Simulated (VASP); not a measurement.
All values below come from LDA (Ceperley-Alder, Perdew-Zunger), VASP's LDA PAW potentials (set 64) (plane waves; VASP 6.6.1).

VASP input:

### KPOINTS
```
Automatic mesh
0
Gamma
4 6 6
0 0 0
```

**INCAR**
```
ALGO  =  Normal
EDIFF  =  1E-6
EDIFFG  =  -0.01
ENCUT  =  500
IBRION  =  2
ISIF  =  3
ISMEAR  =  0
LASPH  =  .TRUE.
LATTICE_CONSTRAINTS  =  .FALSE. .FALSE. .TRUE.
LCHARG  =  .FALSE.
LMAXMIX  =  4
LREAL  =  .FALSE.
LWAVE  =  .FALSE.
NELM  =  100
NSW  =  30
PREC  =  Accurate
SIGMA  =  0.05
SYSTEM  =  InP
```

POSCAR:
```
InP
1.0
  5.6385464261   0.0000000000   0.0000000000
  0.0000000000   4.0017432778   0.0000000000
  0.0000000000   0.0000000000   4.2241317977
In P
2 2
Direct
  0.0052478580   0.0000000000   0.0000000000
  0.5052478580   0.5000000000   0.5000000000
  0.2447521420   0.0000000000   0.5000000000
  0.7447521420   0.5000000000   0.0000000000
```

POTCAR, in this order: In_d P (LDA.64 set). Program: vasp_std.

Output of the run:

### OSZICAR
```
       N       E                     dE             d eps       ncg     rms          rms(c)
DAV:   1     0.296127206630E+03    0.29613E+03   -0.16495E+04  2112   0.185E+03
DAV:   2     0.106458895205E+02   -0.28548E+03   -0.28055E+03  2148   0.423E+02
DAV:   3    -0.189983578843E+02   -0.29644E+02   -0.29245E+02  2666   0.154E+02
DAV:   4    -0.201384596285E+02   -0.11401E+01   -0.11379E+01  2600   0.316E+01
DAV:   5    -0.201986160778E+02   -0.60156E-01   -0.60148E-01  3286   0.645E+00    0.907E+00
DAV:   6    -0.193586881776E+02    0.83993E+00   -0.17989E+00  2904   0.196E+01    0.517E+00
DAV:   7    -0.192733917181E+02    0.85296E-01   -0.69123E-01  3324   0.553E+00    0.166E+00
DAV:   8    -0.192611188459E+02    0.12273E-01   -0.90065E-02  3196   0.368E+00    0.768E-01
DAV:   9    -0.192601514170E+02    0.96743E-03   -0.14788E-02  2934   0.202E+00    0.271E-01
DAV:  10    -0.192597457407E+02    0.40568E-03   -0.17081E-03  3288   0.610E-01    0.117E-01
DAV:  11    -0.192597538100E+02   -0.80692E-05   -0.39440E-04  3326   0.187E-01    0.122E-01
DAV:  12    -0.192597503886E+02    0.34214E-05   -0.72872E-05  2874   0.647E-02    0.272E-02
DAV:  13    -0.192597491886E+02    0.11999E-05   -0.54491E-06  2174   0.224E-02    0.165E-02
DAV:  14    -0.192597484357E+02    0.75290E-06   -0.59778E-06  2284   0.143E-02
   1 F= -.19259748E+02 E0= -.19259748E+02  d E =-.192597E+02
```

OUTCAR:
```
------------------------ aborting loop because EDIFF is reached ----------------------------------------
  FORCE on cell =-STRESS in cart. coord.  units (eV):
  Direction    XX          YY          ZZ          XY          YZ          ZX
  --------------------------------------------------------------------------------------
  Total        2.0852005      2.9407616     -0.0083146      0.0000000      0.0000000      0.0000000
  in kB       35.0513352     49.4329532     -0.1397652      0.0000000      0.0000000      0.0000000
  external PRESSURE =      28.1148411 kB  Pullay stress =       0.0000000 kB
  volume of cell :       95.31
      direct lattice vectors                 reciprocal lattice vectors
     5.638546426  0.000000000  0.000000000     0.177350672  0.000000000  0.000000000
     0.000000000  4.001743278  0.000000000     0.000000000  0.249891093  0.000000000
     0.000000000  0.000000000  4.224131798     0.000000000  0.000000000  0.236735038
  FREE ENERGIE OF THE ION-ELECTRON SYSTEM (eV)
  ---------------------------------------------------
  free  energy   TOTEN  =       -19.2597484357 eV

  energy  without entropy=      -19.2597484357  energy(sigma->0) =      -19.25974844

 reached required accuracy - stopping structural energy minimisation
```
(Selected blocks of OUTCAR.)

The compound is InP in the zinc blende structure. This bulk cell, without vacuum or surfaces, stands for a (110) film held at an in-plane strain of about -3 % along x and y, while its length along z is free to relax.
